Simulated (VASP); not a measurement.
# PbClF (space group P2_1): computed properties

The numbers are results of LDA (Ceperley-Alder, Perdew-Zunger), VASP's LDA PAW potentials (set 64) (plane waves; VASP), not measurements.

```
Item                                                                                                                Result
-----------------------------------------------  -------------------------------------------------------------------------
space group                                                                                                       P2_1 (4)
cell                                                    a = 4.641 Å, b = 5.367 Å, c = 5.756 Å, α = γ = 90.00°, β = 107.51°
volume per atom                                                                                             22.79 Å^3/atom
band gap (over mesh and band path)                                                                                 2.85 eV
smallest direct gap (over mesh and band path)                                                                      3.12 eV
band-edge character without spin-orbit coupling                                                           indirect, A to E
band gap with spin-orbit coupling                                                                                  2.48 eV
density                                                                                                         6.36 g/cm³
mean ε∞ (DFPT)                                                                                                        4.43
mean ε∞ (independent particles)                                                                                       4.96
mean static ε                                                                                                        16.90
optical Γ-point spectrum                         63i, 47i, 45, 49, 63, 65, 78, 102, 118, 132, 196, 203, 205, 216, 219 cm⁻¹
```

```yaml
crystal:
  lattice:
    - [4.59557, 0.00000, -0.65023]
    - [0.00000, 5.36668, 0.00000]
    - [-0.94539, 0.00000, 5.67762]
  atoms:
    - { symbol: Pb, position: [0.32924, 0.75539, 0.66911] }
    - { symbol: Pb, position: [0.67076, 0.25539, 0.33089] }
    - { symbol: Cl, position: [0.48496, 0.25243, 0.82905] }
    - { symbol: Cl, position: [0.51504, 0.75243, 0.17095] }
    - { symbol: F, position: [0.16037, 0.24359, 0.30014] }
    - { symbol: F, position: [0.83963, 0.74359, 0.69986] }
```

The path is coarsely sampled, so an indirect gap can come out somewhat too large.  Unless said otherwise, spin-orbit coupling is left out, though it shifts the bands of the heavy elements here.

The structure comes from a computed database's PbClF entry (P2_1); how it stands against other phases isn't given here. It was relaxed first, which changed the volume by -15 %. Symmetry was kept, so distortions that lower it aren't found. The two imaginary modes at Γ show that this structure is a saddle point, not a minimum, so the static ε isn't that of a stable crystal. The known mineral PbClF, matlockite, is tetragonal (P4/nmm).
